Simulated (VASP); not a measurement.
BaYb2N4: single point with PBE

BaYb2N4:

```
CELL_PARAMETERS angstrom
-2.89225 2.89225 3.13875
2.89225 -2.89225 3.13875
2.89225 2.89225 -3.13875
ATOMIC_POSITIONS crystal
Ba 0.00000 0.00000 0.00000
Yb 0.75000 0.25000 0.50000
Yb 0.25000 0.75000 0.50000
N 0.27807 0.27807 0.55614
N 0.27807 0.72193 0.00000
N 0.72193 0.72193 0.44386
N 0.72193 0.27807 0.00000
```

The cell was built by a generator and needn't be a form met in nature.

The cell isn't the ideal one: species swapped into the ErV2Ga4 type (I4/mmm, No. 139).

```yaml
Program: VASP 6.6.1
Task: single point
Functional: PBE
Potentials_or_basis: VASP PAW PBE potentials, release 64 (Ba_sv, Yb, N)
Cutoff: 520 eV
k_mesh: 4 × 4 × 4
Occupations: gaussian, width 0.1 eV
Spin: no spin polarisation
Dipole_correction: no
Further_INCAR_settings: ALGO = Normal; EDIFF = 1e-07; NBANDS = 48
```

```yaml
Pressure: 3.2 GPa
Largest_force: 0.526 eV/Å
Band_gap_on_the_k_mesh: none (metal or under the smearing width)
```

Forces in eV/Å, atoms in the order of the input:
```
Ba   0.000  0.000  0.000
Yb   0.000  0.000  0.000
Yb   0.000  0.000  0.000
N    0.372  0.372  0.000
N   -0.372  0.372  0.000
N   -0.372 -0.372  0.000
N    0.372 -0.372  0.000
```

Stress tensor (GPa, compression positive):
```
4.61 0.00 0.00
0.00 4.61 0.00
0.00 0.00 0.37
```

Levels at points of the mesh, in eV from the Fermi level:
| k point | band 35 | band 36 | band 37 | band 38 | band 39 | band 40 | band 41 | band 42 | band 43 | band 44 |
| --- | --- | --- | --- | --- | --- | --- | --- | --- | --- | --- |
| (0.00, 0.00, 0.00) | -0.38 | -0.11 | -0.11 | -0.02 | 0.73 | 1.09 | 1.15 | 1.15 | 1.66 | 3.03 |
| (0.50, 0.00, 0.00) | -0.41 | -0.40 | -0.40 | -0.35 | -0.23 | 0.14 | 0.24 | 2.06 | 2.94 | 4.88 |
| (0.50, 0.50, 0.00) | -0.39 | -0.22 | -0.22 | -0.17 | 0.09 | 0.29 | 0.86 | 1.28 | 2.61 | 3.61 |
| (0.50, 0.50, 0.50) | -0.42 | -0.42 | -0.41 | -0.41 | -0.38 | -0.30 | 1.03 | 1.03 | 4.09 | 4.18 |

It took 7.4 min on 1 thread of Intel(R) Xeon(R) Platinum 8488C (Sapphire Rapids), on a shared host, peak memory 0.3 GiB.

Caveat: the k mesh is coarse (spacing up to 0.38 Å⁻¹), so the values aren't converged; without U or exact exchange the f levels are misplaced, which can close gaps and shift moments and volumes. The run has no spin-orbit coupling, so splittings on Ba, Yb are missing.
